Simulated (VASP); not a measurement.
# YTe (F-43m) in VASP: further runs, part 2 of 2

VASP 6.6.1. Earlier steps stand in the parts before.

## 3. Single point, RPBE

This run uses another cell than the first one, of 40.18 Å³/atom.

File INCAR:

```
PREC = Accurate
ENCUT = 500
EDIFF = 1E-6
ISMEAR = 0
SIGMA = 0.05
LREAL = False
LASPH = True
NELM = 120
ALGO = Normal
ISIF = 2
LWAVE = False
LCHARG = True
GGA = RP
LELF = True
LVHAR = True
NBANDS = 16
GGA_COMPAT = False
```

File KPOINTS:

```
regular mesh
0
Gamma
  8 8 8
```

File POSCAR:

```
YTe
1.0
    0.0000000000      3.4251151811      3.4251151811
    3.4251151811      0.0000000000      3.4251151811
    3.4251151811      3.4251151811      0.0000000000
Y Te
1 1
Direct
    0.0000000000      0.0000000000      0.0000000000
    0.2500000000      0.2500000000      0.2500000000
```

Potentials or basis: VASP PAW PBE potentials, release 64 (Y_sv, Te).

On the command line:

```
cat potpaw_PBE.64/Y_sv/POTCAR potpaw_PBE.64/Te/POTCAR > POTCAR
mpirun -np 1 vasp_std > vasp.out
```

OUTCAR:

```text
PREC = Accurate
   ENCUT = 500
   EDIFF = 1E-6
   ISMEAR = 0
   LREAL = False
   LASPH = True
   NELM = 120
   ISIF = 2
   GGA = RP

 ion  position               nearest neighbor table
   1  0.000  0.000  0.000-   2 2.97   2 2.97   2 2.97   2 2.97
   2  0.250  0.250  0.250-   1 2.97   1 2.97   1 2.97   1 2.97

  LATTYP: Found a face centered cubic cell.
 ALAT       =     6.8502303622

  Lattice vectors:

 A1 = (   0.0000000000,   3.4251151811,   3.4251151811)
 A2 = (   3.4251151811,   0.0000000000,   3.4251151811)
 A3 = (   3.4251151811,   3.4251151811,   0.0000000000)

Analysis of symmetry for initial positions (statically):
=====================================================================
 Subroutine PRICEL returns:
 Original cell was already a primitive cell.

 Routine SETGRP: Setting up the symmetry group for a
 face centered cubic supercell.

 Subroutine GETGRP returns: Found 24 space group operations
 (whereof 24 operations were pure point group operations)
 out of a pool of 48 trial point group operations.

The static configuration has the point symmetry T_d .

Analysis of symmetry for dynamics (positions and initial velocities):
=====================================================================
 Subroutine PRICEL returns:
 Original cell was already a primitive cell.

 Routine SETGRP: Setting up the symmetry group for a
 face centered cubic supercell.

 Subroutine GETGRP returns: Found 24 space group operations
 (whereof 24 operations were pure point group operations)
 out of a pool of 48 trial point group operations.

The dynamic configuration has the point symmetry T_d .

 Subroutine INISYM returns: Found 24 space group operations
 (whereof 24 operations are pure point group operations),
 and found     1 'primitive' translations

----------------------------------------------------------------------------------------

                                     Primitive cell
[... 109 lines left out ...]
   IMIX   =      4    mixing-type and parameters
     AMIX     =   0.40;   BMIX     =  1.00
     AMIX_MAG =   1.60;   BMIX_MAG =  1.00
  volume/ion in A,a.u.               =      40.18       271.16
  Fermi-wavevector in a.u.,A,eV,Ry     =   0.975452  1.843337 12.946037  0.951507
  Thomas-Fermi vector in A             =   2.105993
   LORBIT       =      0    0 simple, 1 ext, 2 COOP (PROOUT), +10 PAW based schemes
   GGA     = RP    functional components
   LHFCALC =     F    Hartree Fock is set to
   AEXX    =    0.0000 exact exchange contribution
   IVDW    =     0    specifies the selected vdW correction
   LEPSILON=     F    determine dielectric tensor
   LRPA    =     F    only Hartree local field effects (RPA)
 non-spin polarized calculation
 Gauss-broadening in eV      SIGMA  =   0.05
  energy-cutoff  :      500.00
  volume of cell :       80.36
 maximum number of plane-waves:      2085
   NGX = 17   NGY = 17   NGZ = 17

 number of electron      17.0000001 magnetization

 Free energy of the ion-electron system (eV)
  ---------------------------------------------------
  ext. energy  EPLUGINS =         0.00000000
  ---------------------------------------------------
  free energy    TOTEN  =       -10.74164887 eV

  energy without entropy =      -10.74060836  energy(sigma->0) =      -10.74112861

 E-fermi :   4.2029     XC(G=0):  -8.0888

 val. band max:        4.1744421869   @ k =  -0.3750   0.2500   0.1250
 cond. band min:       4.2746351069   @ k =   0.0000   0.0000   0.0000
 fundamental gap:      0.1001929200
 Fermi energy:         4.2028910242

 k-point     1 :       0.0000    0.0000    0.0000
  band No.  band energies     occupation
      1     -39.9386      2.00000
      2     -19.9319      2.00000
      3     -19.9319      2.00000
      4     -19.9319      2.00000
      5      -8.1446      2.00000
      6       0.4443      2.00000
[... 433 lines left out ...]
      3     -19.9471      2.00000
      4     -19.9409      2.00000
      5      -7.7160      2.00000
      6      -0.2662      2.00000
[... 8 lines left out ...]
     15       9.8165      0.00000
     16       9.8983      0.00000

 [... further k-points ...]

------------------------ aborting loop because EDIFF is reached ----------------------------------------

  FORCE on cell =-STRESS in cart. coord.  units (eV):
  Direction    XX          YY          ZZ          XY          YZ          ZX
  --------------------------------------------------------------------------------------
  -------------------------------------------------------------------------------------
  Total        0.7269204      0.7269204      0.7269204     -0.0000000     -0.0000000      0.0000000
  in kB       14.4924531     14.4924531     14.4924531     -0.0000000     -0.0000000      0.0000000
  external PRESSURE =      14.4924531 kB  Pullay stress =       0.0000000 kB

 VOLUME and BASIS-vectors are now :
 -----------------------------------------------------------------------------
  energy-cutoff  :      500.00
  volume of cell :       80.36
      direct lattice vectors                 reciprocal lattice vectors
     0.000000000  3.425115181  3.425115181    -0.145980492  0.145980492  0.145980492
     3.425115181  0.000000000  3.425115181     0.145980492 -0.145980492  0.145980492
     3.425115181  3.425115181  0.000000000     0.145980492  0.145980492 -0.145980492

 POSITION                                       TOTAL-FORCE (eV/Angst)
 -----------------------------------------------------------------------------------
      0.00000      0.00000      0.00000         0.000000      0.000000      0.000000
      1.71256      1.71256      1.71256        -0.000000     -0.000000     -0.000000
 -----------------------------------------------------------------------------------
    total drift:                                0.000000      0.000000      0.000000

  FREE ENERGIE OF THE ION-ELECTRON SYSTEM (eV)
  ---------------------------------------------------
  free  energy   TOTEN  =       -10.7416488707 eV

  energy  without entropy=      -10.7406083557  energy(sigma->0) =      -10.74112861
```

OSZICAR:

```text
N       E                     dE             d eps       ncg     rms          rms(c)
DAV:   1     0.582789560987E+02    0.58279E+02   -0.69502E+03   936   0.856E+02
DAV:   2    -0.754203143158E+01   -0.65821E+02   -0.62093E+02  1272   0.179E+02
DAV:   3    -0.111340074905E+02   -0.35920E+01   -0.35634E+01  1328   0.322E+01
DAV:   4    -0.112811307515E+02   -0.14712E+00   -0.14698E+00  1256   0.651E+00
DAV:   5    -0.112835746161E+02   -0.24439E-02   -0.24436E-02  1368   0.790E-01    0.215E+01
DAV:   6    -0.107600393245E+02    0.52354E+00   -0.76489E-01  1064   0.456E+00    0.154E+01
DAV:   7    -0.107646644568E+02   -0.46251E-02   -0.61327E-01  1192   0.414E+00    0.316E+00
DAV:   8    -0.107425080966E+02    0.22156E-01   -0.19625E-01   984   0.243E+00    0.420E-01
DAV:   9    -0.107414992848E+02    0.10088E-02   -0.89448E-03  1096   0.589E-01    0.250E-01
DAV:  10    -0.107413699251E+02    0.12936E-03   -0.13182E-03  1264   0.199E-01    0.198E-01
DAV:  11    -0.107416310856E+02   -0.26116E-03   -0.56557E-04  1136   0.153E-01    0.587E-02
DAV:  12    -0.107416364314E+02   -0.53458E-05   -0.15174E-05  1336   0.238E-02    0.479E-02
DAV:  13    -0.107416509902E+02   -0.14559E-04   -0.66417E-05  1104   0.427E-02    0.286E-02
DAV:  14    -0.107416496898E+02    0.13004E-05   -0.46695E-06  1216   0.143E-02    0.205E-02
DAV:  15    -0.107416488707E+02    0.81905E-06   -0.98310E-07   960   0.648E-03
   1 F= -.10741649E+02 E0= -.10741129E+02  d E =-.104051E-02
```

Wall time 75 s (1 thread of Intel Xeon 8481C, shared host); peak memory 0.23 GiB.

What came out:

| Item | Value |
| --- | --- |
| Free energy | -10.7416 eV |
| Pressure | 1.4 GPa |
| Band gap on the k mesh | zero (an odd number of electrons rules out a gap without spin polarisation) |

Levels at points of the mesh, in eV from the Fermi level:
| k point | band 5 | band 6 | band 7 | band 8 | band 9 | band 10 | band 11 | band 12 |
| --- | --- | --- | --- | --- | --- | --- | --- | --- |
| (0.00, 0.00, 0.00) | -12.35 | -3.76 | -3.76 | -3.76 | 0.07 | 0.83 | 0.83 | 3.64 |
| (0.50, 0.00, 0.00) | -11.98 | -4.67 | -3.57 | -3.57 | 0.71 | 1.04 | 1.04 | 2.14 |
| (0.50, 0.50, 0.00) | -11.86 | -4.83 | -3.39 | -3.39 | -0.66 | 0.61 | 1.58 | 1.58 |

Caveat: the PAW data sets were made with another functional, which shifts forces and pressure a little; spin-orbit coupling is left out, which moves the levels of the heavy elements; an odd number of electrons without spin polarisation forces a metal; a magnetic or distorted state may lie lower.

## 4. Single point, r2SCAN

This run uses another cell than the first one, of 40.51 Å³/atom.

File POSCAR:

```
YTe
1.0
    0.0000000000      3.4344952024      3.4344952024
    3.4344952024      0.0000000000      3.4344952024
    3.4344952024      3.4344952024      0.0000000000
Y Te
1 1
Direct
    0.0000000000      0.0000000000      0.0000000000
    0.2500000000      0.2500000000      0.2500000000
```

File INCAR.step1:

```
  PREC = Accurate
  ENCUT = 550
  ISMEAR = 0
  SIGMA = 0.05
  LREAL = F
  LASPH = T
  NELM = 120
  NBANDS = 16
  GGA = PE
  ALGO = Normal
  EDIFF = 1E-5
  LWAVE = T
  LCHARG = F
  GGA_COMPAT = F
```

File INCAR.step2:

```
  PREC = Accurate
  ENCUT = 550
  EDIFF = 1E-6
  ISMEAR = 0
  SIGMA = 0.05
  LREAL = F
  LASPH = T
  NELM = 120
  ALGO = Normal
  ISIF = 2
  LWAVE = F
  LCHARG = F
  METAGGA = R2SCAN
  LMIXTAU = T
  NBANDS = 16
  ISTART = 1
  GGA_COMPAT = F
```

KPOINTS is that of step 3.

On the command line:

```
cat potpaw_PBE.64/Y_sv/POTCAR potpaw_PBE.64/Te/POTCAR > POTCAR
cp INCAR.step1 INCAR
mpirun -np 1 vasp_std > vasp.out
cp INCAR.step2 INCAR
mpirun -np 1 vasp_std > vasp.out
```

Run time: 2.9 min. Hardware: 1 thread of Intel Xeon 8481C, shared host; peak memory 0.3 GiB.

The run converged. Its results:

```
Free energy            : -47.9026 eV
Pressure               : -0.4 GPa
Band gap on the k mesh : zero (an odd number of electrons rules out a gap without spin polarisation)
```

Levels at points of the mesh, in eV from the Fermi level:
```csv
k point,band 4,band 5,band 6,band 7,band 8,band 9,band 10,band 11,band 12,band 13
"(0.00, 0.00, 0.00)",-25.10,-12.96,-4.07,-4.07,-4.07,0.14,0.93,0.93,3.79,3.79
"(0.50, 0.00, 0.00)",-25.10,-12.58,-5.02,-3.87,-3.87,0.78,1.16,1.16,2.24,2.24
"(0.50, 0.50, 0.00)",-25.11,-12.45,-5.15,-3.71,-3.71,-0.74,0.71,1.69,1.69,1.75
```

Caveat: the PAW data sets were made with another functional, which shifts forces and pressure a little; spin-orbit coupling is left out, which moves the levels of the heavy elements; an odd number of electrons without spin polarisation forces a metal; a magnetic or distorted state may lie lower.

## 5. Single point, PBEsol+D3(BJ)

This run uses another cell than the first one, of 40.18 Å³/atom.

File INCAR:

```
SYSTEM = YTe
PREC = Accurate
ENCUT = 500
EDIFF = 1E-6
ISMEAR = 0
SIGMA = 0.05
LREAL = .False.
LASPH = .True.
NELM = 120
ALGO = Normal
ISIF = 2
LWAVE = .False.
LCHARG = .False.
GGA = PS
IVDW = 12
NBANDS = 16
GGA_COMPAT = .False.
```

File KPOINTS:

```
Automatic mesh
0
Gamma
  8 8 8
  0 0 0
```

File POSCAR:

```
YTe
1.0
    0.0000000000      3.4251151811      3.4251151811
    3.4251151811      0.0000000000      3.4251151811
    3.4251151811      3.4251151811      0.0000000000
Y Te
1 1
Direct
    0.0000000000      0.0000000000      0.0000000000
    0.2500000000      0.2500000000      0.2500000000
```

On the command line:

```
cat potpaw_PBE.64/Y_sv/POTCAR potpaw_PBE.64/Te/POTCAR > POTCAR
mpirun -np 1 vasp_std > vasp.out
```

It took 31 s on 1 thread of Intel Xeon 8481C, shared host; peak memory 0.24 GiB.

The run converged. Its results:

```yaml
Free_energy: -12.7042 eV
Pressure: -2.6 GPa
Band_gap_on_the_k_mesh: zero (an odd number of electrons rules out a gap without spin polarisation)
Dispersion_energy_per_atom: -0.332 eV
```

Levels at points of the mesh, in eV from the Fermi level:
```tsv
k point	band 6	band 7	band 8	band 9	band 10	band 11	band 12	band 13
(0.00, 0.00, 0.00)	-3.70	-3.70	-3.70	-0.05	0.79	0.79	3.67	3.67
(0.50, 0.00, 0.00)	-4.66	-3.51	-3.51	0.70	1.00	1.00	2.10	2.16
(0.50, 0.50, 0.00)	-4.83	-3.32	-3.32	-0.66	0.52	1.52	1.59	1.59
```

Caveat: the PAW data sets were made with another functional, which shifts forces and pressure a little; spin-orbit coupling is left out, which moves the levels of the heavy elements; an odd number of electrons without spin polarisation forces a metal; a magnetic or distorted state may lie lower.

## 6. Overview

| level | cell | k mesh | cutoff (eV) | gap on the mesh (eV) | pressure (GPa) |
| --- | --- | --- | --- | --- | --- |
| PBE | a = 4.712 Å, angles 60.0°, 2 atoms | 6 × 6 × 6 | 500 | none | 4.3 |
| RPBE | a = 4.844 Å, angles 60.0°, 2 atoms | 8 × 8 × 8 | 500 | none | 1.4 |
| r2SCAN | a = 4.857 Å, angles 60.0°, 2 atoms | 8 × 8 × 8 | 550 | none | -0.4 |
| PBEsol+D3(BJ) | a = 4.844 Å, angles 60.0°, 2 atoms | 8 × 8 × 8 | 500 | none | -2.6 |

Alike in all rows: task single point; potentials or basis VASP PAW PBE potentials, release 64 (Y_sv, Te); no spin polarisation; smearing gaussian 0.05 eV.

Caveats: spin-orbit coupling is left out, which moves the levels of the heavy elements; an odd number of electrons without spin polarisation forces a metal; a magnetic or distorted state may lie lower; the PAW data sets were made with another functional, which shifts forces and pressure a little (at least some runs); the cell stands under pressure (at least some runs).

Total energies depend on the potentials used, so only differences within one code and one set of settings carry meaning.

The gap in the log of VASP goes by the Fermi energy; the results here count the filled bands.